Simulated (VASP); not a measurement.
A convergence study with VASP on GaN (wurtzite): one setting is varied, all else stays as given below, so the limit is that of these other settings.

```
GaN
1.0
    1.59500    -2.76262     0.00000
    1.59500     2.76262     0.00000
    0.00000     0.00000     5.19000
Ga N
2 2
Direct
  0.66667   0.33333   0.50000
  0.33333   0.66667   0.00000
  0.66667   0.33333   0.87700
  0.33333   0.66667   0.37700
```

Calculation: LDA (Ceperley-Alder, Perdew-Zunger), VASP's LDA PAW potentials (set 64) (plane waves; VASP). The tightest run used: 700 eV cut-off, 13×13×7 Monkhorst-Pack mesh, Gaussian smearing of 0.050 eV, potentials Ga_d N.

### Question
The settings run are 1×1×1 mesh; 2×2×1 mesh; 3×3×2 mesh; 4×4×2 mesh; 5×5×3 mesh; 6×6×3 mesh; 7×7×4 mesh; 8×8×4 mesh; 9×9×5 mesh; 10×10×6 mesh; 11×11×6 mesh; 12×12×7 mesh; 13×13×7 mesh. From which on does the stress (every component) stay within 0.5 GPa of the tightest run?

### Answer
From 4×4×2 mesh on: it is off by 0.02 there and by no more than 0.5 in any finer run, while 3×3×2 mesh is off by 1.39.
| setting | E (eV/atom) | pressure (GPa) | irreducible k-points | difference judged (GPa) |
|---|---|---|---|---|
| 1×1×1 mesh | -2.6732 | 22.41 | 1 | 38.43 |
| 2×2×1 mesh | -7.1765 | -6.73 | 2 | 9.87 |
| 3×3×2 mesh | -6.8983 | -5.09 | 3 | 1.39 |
| 4×4×2 mesh | -6.9781 | -5.57 | 6 | 0.02 |
| 5×5×3 mesh | -6.9683 | -5.63 | 10 | 0.15 |
| 6×6×3 mesh | -6.9729 | -5.58 | 24 | 0.02 |
| 7×7×4 mesh | -6.9730 | -5.57 | 16 | 0.00 |
| 8×8×4 mesh | -6.9733 | -5.57 | 40 | 0.02 |
| 9×9×5 mesh | -6.9732 | -5.57 | 36 | 0.01 |
| 10×10×6 mesh | -6.9733 | -5.57 | 90 | 0.00 |
| 11×11×6 mesh | -6.9733 | -5.57 | 48 | 0.00 |
| 12×12×7 mesh | -6.9733 | -5.58 | 168 | 0.00 |
| 13×13×7 mesh | -6.9733 | -5.58 | 84 | 0.00 |

Left out are rungs that failed or repeat a setting and relaxations that didn't move; long series are thinned to 24 rows.

The compound is GaN in the wurtzite structure. The cell was not relaxed at this level.
